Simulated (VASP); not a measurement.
```xyz
2
Lattice="1.5198 -2.6324 0.0000 1.5198 2.6324 0.0000 0.0000 0.0000 5.7324" Properties=species:S:1:pos:R:3 pbc="T T T"
Cd     1.5198     0.8775     1.4331
Cd     1.5198    -0.8775     4.2993
```

The base run (VASP): PBE GGA, plane waves, VASP's PBE PAW potentials (set 64). Settings: 400 eV cut-off, 12×12×6 Γ-centred mesh, first-order Methfessel-Paxton smearing of 0.10 eV, potentials Cd.

The base run took about 40 core-seconds. Times come from single runs on busy shared machines, so they are rough: good to a factor of about 2.

Pressures at a finite cut-off hold a Pulay part. For the base run's 400 eV, the rows at 520 and 800 eV with the same potential show its size.

```csv
setting,cost over the base run,electronic steps,bands,pressure (GPa)
base run,reference,11,16,-0.86
ENCUT = 520,within a factor of 2,11,16,0.02
ENCUT = 800,about 3 times,11,16,0.01
"ENCUT = 800, POTCAR Cd_sv_GW (PBE.64 set)",___,___,___,___
```

Task: Complete the blanks.

Result: 
- ENCUT = 800, POTCAR Cd_sv_GW (PBE.64 set), cost over the base run: about 5 times
- ENCUT = 800, POTCAR Cd_sv_GW (PBE.64 set), electronic steps: 12
- ENCUT = 800, POTCAR Cd_sv_GW (PBE.64 set), bands: 24
- ENCUT = 800, POTCAR Cd_sv_GW (PBE.64 set), pressure (GPa): -0.47

Left out are runs that failed, have no time on record or changed the cell.

The crystal is elemental Cd in the hcp structure. The cell was not relaxed at this level.
